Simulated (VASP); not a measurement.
Level of theory: vdW-DF-cx, VASP's PBE PAW potentials (set 64) (plane waves; VASP).

VASP input:

### INCAR
```
SYSTEM = Mg2Sn
PREC = Accurate
ENCUT = 520
EDIFF = 1E-7
NELM = 100
ALGO = Normal
LREAL = .FALSE.
LASPH = .TRUE.
ISMEAR = 1
SIGMA = 0.1
GGA = CX
LUSE_VDW = .TRUE.
AGGAC = 0.0
LMAXMIX = 4
LWAVE = .FALSE.
LCHARG = .FALSE.
ISIF = 2
```

POSCAR:
```
Mg2Sn
6.8256040
  0.0000000000   0.4999999926   0.4999999926
  0.4999999926   0.0000000000   0.4999999926
  0.4999999926   0.4999999926   0.0000000000
Mg Sn
2 1
Direct
  0.2500000000   0.2500000000   0.2500000000
  0.7500000000   0.7500000000   0.7500000000
  0.0000000000   1.0000000000   1.0000000000
```

File KPOINTS:
```
Automatic
0
gamma
  8 8 8
0 0 0
```

POTCAR, in this order: Mg Sn_d (PBE.64 set). Program: vasp_std.

Output of the run:

OUTCAR:
```
 ion  position               nearest neighbor table
   1  0.250  0.250  0.250-   3 2.96   3 2.96   3 2.96   3 2.96   2 3.41   2 3.41   2 3.41   2 3.41
                             2 3.41   2 3.41
   2  0.750  0.750  0.750-   3 2.96   3 2.96   3 2.96   3 2.96   1 3.41   1 3.41   1 3.41   1 3.41
                             1 3.41   1 3.41
   3  0.000  0.000  0.000-   2 2.96   2 2.96   2 2.96   1 2.96   1 2.96   1 2.96   2 2.96   1 2.96
  LATTYP: Found a face centered cubic cell.
 ALAT       =     6.8256038994
 Subroutine PRICEL returns:
 Original cell was already a primitive cell.
 Subroutine GETGRP returns: Found 48 space group operations
The static configuration has the point symmetry O_h .
The dynamic configuration has the point symmetry O_h .
 Subroutine INISYM returns: Found 48 space group operations
 Subroutine IBZKPT returns following result:
 Found     29 irreducible k-points:

 Following reciprocal coordinates:
            Coordinates               Weight
  0.000000  0.000000  0.000000      1.000000
  0.125000  0.000000  0.000000      8.000000
  0.250000  0.000000  0.000000      8.000000
  0.375000  0.000000  0.000000      8.000000
  0.500000  0.000000  0.000000      4.000000
  0.125000  0.125000  0.000000      6.000000
  0.250000  0.125000  0.000000     24.000000
  0.375000  0.125000  0.000000     24.000000
  0.500000  0.125000  0.000000     24.000000
 -0.375000  0.125000  0.000000     24.000000
 -0.250000  0.125000  0.000000     24.000000
 -0.125000  0.125000  0.000000     12.000000
  0.250000  0.250000  0.000000      6.000000
  0.375000  0.250000  0.000000     24.000000
  0.500000  0.250000  0.000000     24.000000
 -0.375000  0.250000  0.000000     24.000000
 -0.250000  0.250000  0.000000     12.000000
  0.375000  0.375000  0.000000      6.000000
  0.500000  0.375000  0.000000     24.000000
 -0.375000  0.375000  0.000000     12.000000
  0.500000  0.500000  0.000000      3.000000
...
```

### OSZICAR
```
       N       E                     dE             d eps       ncg     rms          rms(c)
DAV:   1     0.907344954372E+02    0.90734E+02   -0.85108E+03   759   0.139E+03
DAV:   2     0.435003650410E+01   -0.86384E+02   -0.84730E+02   759   0.293E+02
DAV:   3    -0.189883969105E+01   -0.62489E+01   -0.62099E+01   969   0.805E+01
DAV:   4    -0.206073309393E+01   -0.16189E+00   -0.16185E+00   911   0.141E+01
DAV:   5    -0.206670823191E+01   -0.59751E-02   -0.59751E-02  1025   0.247E+00    0.323E+00
DAV:   6    -0.181745738871E+01    0.24925E+00   -0.30869E-01   934   0.243E+00    0.180E+00
DAV:   7    -0.176122900121E+01    0.56228E-01   -0.24472E-01   889   0.331E+00    0.472E-01
DAV:   8    -0.176400120642E+01   -0.27722E-02   -0.15158E-02   894   0.171E+00    0.174E-01
DAV:   9    -0.176424825140E+01   -0.24704E-03   -0.12203E-03   884   0.499E-01    0.300E-02
DAV:  10    -0.176425456911E+01   -0.63177E-05   -0.85930E-05   873   0.647E-02    0.122E-02
DAV:  11    -0.176426476800E+01   -0.10199E-04   -0.24984E-05   784   0.462E-02    0.702E-03
DAV:  12    -0.176426468569E+01    0.82317E-07   -0.62624E-07  1006   0.106E-02
   1 F= -.17642647E+01 E0= -.17644425E+01  d E =0.533518E-03
```

**OUTCAR**
```
------------------------ aborting loop because EDIFF is reached ----------------------------------------
  FORCE on cell =-STRESS in cart. coord.  units (eV):
  Direction    XX          YY          ZZ          XY          YZ          ZX
  --------------------------------------------------------------------------------------
  Total       -0.5925983     -0.5925983     -0.5925983      0.0000000      0.0000000     -0.0000000
  in kB      -11.9428428    -11.9428428    -11.9428428      0.0000000      0.0000000     -0.0000000
  external PRESSURE =     -11.9428428 kB  Pullay stress =       0.0000000 kB
  volume of cell :       79.50
      direct lattice vectors                 reciprocal lattice vectors
     0.000000000  3.412801950  3.412801950    -0.146507183  0.146507183  0.146507183
     3.412801950  0.000000000  3.412801950     0.146507183 -0.146507183  0.146507183
     3.412801950  3.412801950  0.000000000     0.146507183  0.146507183 -0.146507183
  FREE ENERGIE OF THE ION-ELECTRON SYSTEM (eV)
  ---------------------------------------------------
  free  energy   TOTEN  =        -1.7642646857 eV

  energy  without entropy=       -1.7647982038  energy(sigma->0) =       -1.76444253
```
(Selected blocks of OUTCAR.)

The compound is Mg2Sn in the antifluorite structure. This cell is one point of a volume scan, at 1.03 of the reference volume.
